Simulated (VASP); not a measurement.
The cell holds one AuZn (CsCl type) (110) slab, with vacuum along c, ions free to move until forces fall under 0.03 eV/Å, no reconstruction beyond this cell, dipole correction on.

Here is the system:

```
CELL_PARAMETERS angstrom
      3.18589     0.00000     0.00000
      0.00000     4.50552     0.00000
      0.00000     0.00000    26.43470
ATOMIC_POSITIONS crystal
  Zn 0.50000 0.00000 0.32811
  Zn 0.50000 0.50000 0.41428
  Zn 0.50000 0.00000 0.50000
  Zn 0.50000 0.50000 0.58572
  Zn 0.50000 0.00000 0.67189
  Au 0.00000 0.50000 0.33018
  Au 0.00000 0.00000 0.41678
  Au 0.00000 0.50000 0.50000
  Au 0.00000 0.00000 0.58322
  Au 0.00000 0.50000 0.66982
```

The numbers are results of PBE GGA, VASP's PBE PAW potentials (set 64) (plane waves; VASP 6.6.1), not measurements. Settings: 400 eV cut-off, 9×6×1 Γ-centred mesh, first-order Methfessel-Paxton smearing of 0.10 eV, potentials Zn Au.

Slab and bulk use different k-meshes, so the surface energy is good to a few per cent at best. Unless said otherwise, spin-orbit coupling is left out, though it shifts the bands of the heavy elements here.

### Question
Predict its surface energy, work function, band gap (on the k-mesh).

### Answer

```yaml
surface_energy: 0.69 J/m²
work_function: 4.79 eV
band gap (on the k-mesh): none (metal, semimetal or under 0.01 eV)
```

The cell is a thin slab with vacuum, built from AuZn (CsCl type): (110) face.
